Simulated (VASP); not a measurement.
Level of theory: r2SCAN meta-GGA, VASP's PBE PAW potentials (set 64) (plane waves; VASP).

A VASP calculation is set up with these files.

**INCAR**
```
# general
SYSTEM =Y2SO2
PREC   =Accurate
ENCUT  =520
LREAL  =.False.
LASPH  =.True.

# electronic loop
EDIFF  =1E-6
NELM   =100
ALGO   =Normal
LMAXMIX=4
LMIXTAU=.True.

# smearing
ISMEAR =0
SIGMA  =0.05

# functional
METAGGA=R2SCAN

# ions
IBRION =2
NSW    =60
ISIF   =3
EDIFFG =-0.02

# output
LWAVE  =.False.
LCHARG =.False.
```

**KPOINTS**
```
Automatic mesh
0
gamma
 6 6 3
```

File POSCAR:
```
Y2SO2
1
    3.7919297135     0.0000000000     0.0000000000
   -1.8959648567     3.2839070081    -0.0000000000
    0.0000000000     0.0000000000     6.5961998266
Y S O
2 1 2
Direct
  0.6666670000   0.3333330000   0.7173418166
  0.3333330000   0.6666670000   0.2826581834
  0.0000000000   0.0000000000   0.0000000000
  0.3333330000   0.6666670000   0.6296467467
  0.6666670000   0.3333330000   0.3703532533
```

POTCAR, in this order: Y_sv S O (PBE.64 set). Program: vasp_std.

The run wrote:

### OSZICAR
```
       N       E                     dE             d eps       ncg     rms          rms(c)
DAV:   1     0.210128893794E+03    0.21013E+03   -0.21746E+04   816   0.166E+03
DAV:   2    -0.750904458556E+02   -0.28522E+03   -0.28076E+03  1000   0.373E+02
DAV:   3    -0.954690700656E+02   -0.20379E+02   -0.20338E+02  1352   0.874E+01
DAV:   4    -0.964281041429E+02   -0.95903E+00   -0.95862E+00  1208   0.163E+01
DAV:   5    -0.964556148363E+02   -0.27511E-01   -0.27510E-01  1232   0.226E+00    0.465E+01
DAV:   6    -0.827476113457E+02    0.13708E+02   -0.24251E+01   976   0.327E+01    0.407E+01
DAV:   7    -0.773056503872E+02    0.54420E+01   -0.41943E+00  1032   0.152E+01    0.175E+01
DAV:   8    -0.816955992818E+02   -0.43899E+01   -0.26252E+00   976   0.116E+01    0.944E+00
DAV:   9    -0.780102658743E+02    0.36853E+01   -0.11790E+00   864   0.853E+00    0.124E+00
DAV:  10    -0.784639050036E+02   -0.45364E+00   -0.66300E-01  1000   0.607E+00    0.168E+00
DAV:  11    -0.782040684060E+02    0.25984E+00   -0.18425E-01   896   0.401E+00    0.103E+00
DAV:  12    -0.782300756692E+02   -0.26007E-01   -0.14376E-02  1056   0.114E+00    0.294E-01
DAV:  13    -0.782359325446E+02   -0.58569E-02   -0.98397E-03   976   0.799E-01    0.374E-01
DAV:  14    -0.782388268511E+02   -0.28943E-02   -0.37114E-03  1000   0.502E-01    0.179E-01
DAV:  15    -0.782394414662E+02   -0.61462E-03   -0.10222E-03  1072   0.297E-01    0.271E-02
DAV:  16    -0.782396687533E+02   -0.22729E-03   -0.13283E-04  1008   0.111E-01    0.180E-02
DAV:  17    -0.782398596482E+02   -0.19089E-03   -0.43837E-05  1008   0.557E-02    0.182E-02
DAV:  18    -0.782398422914E+02    0.17357E-04   -0.16922E-05  1056   0.398E-02    0.136E-02
DAV:  19    -0.782398914438E+02   -0.49152E-04   -0.32612E-05   960   0.552E-02    0.550E-03
DAV:  20    -0.782398958001E+02   -0.43563E-05   -0.19682E-06   816   0.131E-02    0.286E-03
DAV:  21    -0.782398956107E+02    0.18941E-06   -0.68506E-07   704   0.709E-03
   1 F= -.78239896E+02 E0= -.78239896E+02  d E =-.782399E+02
```

File OUTCAR:
```
------------------------ aborting loop because EDIFF is reached ----------------------------------------
  FORCE on cell =-STRESS in cart. coord.  units (eV):
  Direction    XX          YY          ZZ          XY          YZ          ZX
  --------------------------------------------------------------------------------------
  Total        0.0282086      0.0282085      0.0542838      0.0000000      0.0000000      0.0000000
  in kB        0.5502329      0.5502327      1.0588538      0.0000000      0.0000000      0.0000000
  external PRESSURE =       0.7197731 kB  Pullay stress =       0.0000000 kB
  volume of cell :       82.14
      direct lattice vectors                 reciprocal lattice vectors
     3.791929714  0.000000000  0.000000000     0.263717968  0.152257661  0.000000000
    -1.895964857  3.283907008  0.000000000     0.000000000  0.304515322  0.000000000
     0.000000000  0.000000000  6.596199827     0.000000000  0.000000000  0.151602442
 POSITION                                       TOTAL-FORCE (eV/Angst)
 -----------------------------------------------------------------------------------
      1.89597      1.09463      4.73173        -0.000000      0.000000     -0.007836
     -0.00000      2.18927      1.86447         0.000000     -0.000000      0.007836
      0.00000      0.00000      0.00000         0.000000      0.000000      0.000000
     -0.00000      2.18927      4.15328         0.000000     -0.000000     -0.019314
      1.89597      1.09463      2.44292        -0.000000      0.000000      0.019314
 -----------------------------------------------------------------------------------
    total drift:                                0.000000     -0.000000      0.000000
  FREE ENERGIE OF THE ION-ELECTRON SYSTEM (eV)
  ---------------------------------------------------
  free  energy   TOTEN  =       -78.2398956107 eV

  energy  without entropy=      -78.2398956107  energy(sigma->0) =      -78.23989561

 reached required accuracy - stopping structural energy minimisation
```
(Selected blocks of OUTCAR.)

The structure comes from a computed database's Y2SO2 entry (P-3m1); how it stands against other phases isn't given here. It was relaxed first. The start is the result of an earlier pass.
